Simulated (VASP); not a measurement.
Level of theory: PBE GGA, VASP's PBE PAW potentials (set 64) (plane waves; VASP 6.6.1).

VASP ran on this input.

INCAR:
```
PREC=Normal
LVHAR=.TRUE.
ALGO=Normal   ! blocked Davidson
ISMEAR=1   ! Methfessel-Paxton
SYMPREC=1E-4
EDIFF=1E-6
SYSTEM=Al, (111) planes slid
SIGMA=0.1
GGA=PE
LWAVE=.FALSE.
LORBIT=11
ENCUT=400   ! plane-wave cut-off (eV)
LREAL=Auto
LASPH=.TRUE.
LCHARG=.FALSE.
NELMIN=4
NELM=100
```

KPOINTS:
```
Regular mesh
0
Gamma
14 14 2
0 0 0
```

POSCAR:
```
Al, (111) planes slid
1
    2.8637820000     0.0000000000     0.0000000000
   -1.4318910000     2.4801080000     0.0000000000
    0.5369590000     0.3100140000    21.0444170000
Al
9
Direct
  0.9999750000   0.9999880000   0.0001000000
  0.6388640000   0.3194320000   0.1112110000
  0.2777530000   0.6388760000   0.2223220000
  0.9166420000   0.9583210000   0.3334330000
  0.5555310000   0.2777650000   0.4445440000
  0.1944190000   0.5972100000   0.5556560000
  0.8333080000   0.9166540000   0.6667670000
  0.4721970000   0.2360990000   0.7778780000
  0.1110860000   0.5555430000   0.8889890000
```

POTCAR, in this order: Al (PBE.64 set). Program: vasp_std. Read from the step before: WAVECAR.

What VASP printed:

File OSZICAR:
```
       N       E                     dE             d eps       ncg     rms          rms(c)
DAV:   1    -0.336231113503E+02   -0.33623E+02   -0.11596E-02  4736   0.425E-01    0.967E-02
DAV:   2    -0.336516087718E+02   -0.28497E-01   -0.32036E-01  5066   0.222E+00    0.405E-01
DAV:   3    -0.336211898749E+02    0.30419E-01   -0.19808E-01  5470   0.180E+00    0.139E-02
DAV:   4    -0.336214934770E+02   -0.30360E-03   -0.33337E-03  4890   0.165E-01    0.596E-03
DAV:   5    -0.336215077940E+02   -0.14317E-04   -0.21779E-04  4752   0.384E-02    0.343E-03
DAV:   6    -0.336215102922E+02   -0.24983E-05   -0.27277E-05  3974   0.980E-03    0.271E-03
DAV:   7    -0.336215105064E+02   -0.21420E-06   -0.64611E-06  3340   0.549E-03
   1 F= -.33621511E+02 E0= -.33621359E+02  d E =-.455948E-03
```

File OUTCAR:
```
------------------------ aborting loop because EDIFF is reached ----------------------------------------
  FORCE on cell =-STRESS in cart. coord.  units (eV):
  Direction    XX          YY          ZZ          XY          YZ          ZX
  --------------------------------------------------------------------------------------
  Total       -0.6956502     -0.4173454     -0.4067195     -0.2410191     -0.0982804     -0.1702266
  in kB       -7.4568272     -4.4736163     -4.3597148     -2.5835366     -1.0534891     -1.8246966
  external PRESSURE =      -5.4300528 kB  Pullay stress =       0.0000000 kB
  volume of cell :      149.47
      direct lattice vectors                 reciprocal lattice vectors
     2.863782000  0.000000000  0.000000000     0.349188590  0.201604124 -0.011879638
    -1.431891000  2.480108000  0.000000000     0.000000000  0.403208247 -0.005939827
     0.536959000  0.310014000 21.044417000     0.000000000  0.000000000  0.047518541
 POSITION                                       TOTAL-FORCE (eV/Angst)
 -----------------------------------------------------------------------------------
      1.43189      2.48011      0.00210        -0.072141     -0.041651      0.179970
      1.43189      0.82670      2.34037        -0.023441     -0.013534      0.013377
      0.00000      1.65340      4.67864         0.009528      0.005501      0.001172
      1.43189      2.48011      7.01690        -0.001560     -0.000900      0.003508
      1.43189      0.82670      9.35517        -0.000000      0.000000      0.000000
     -0.00000      1.65341     11.69346         0.001560      0.000900     -0.003508
      1.43189      2.48011     14.03172        -0.009528     -0.005501     -0.001172
      1.43189      0.82670     16.36999         0.023441      0.013534     -0.013377
     -0.00000      1.65341     18.70826         0.072141      0.041651     -0.179970
 -----------------------------------------------------------------------------------
    total drift:                                0.000318      0.000222     -0.000088
  FREE ENERGIE OF THE ION-ELECTRON SYSTEM (eV)
  ---------------------------------------------------
  free  energy   TOTEN  =       -33.6215105064 eV

  energy  without entropy=      -33.6210545581  energy(sigma->0) =      -33.62135852

 total charge

# of ion       s       p       d       tot
------------------------------------------
    1        0.432   0.339   0.000   0.770
    2        0.428   0.337   0.000   0.765
    3        0.427   0.338   0.000   0.765
    4        0.428   0.337   0.000   0.765
    5        0.428   0.337   0.000   0.765
    6        0.428   0.337   0.000   0.765
    7        0.427   0.338   0.000   0.765
    8        0.428   0.337   0.000   0.765
    9        0.432   0.339   0.000   0.770
--------------------------------------------------
tot          3.856   3.039   0.000   6.895
```
(Selected blocks of OUTCAR.)

The cell is a supercell, built from Al (fcc). VASP warned that the highest band is occupied, so more bands are needed.
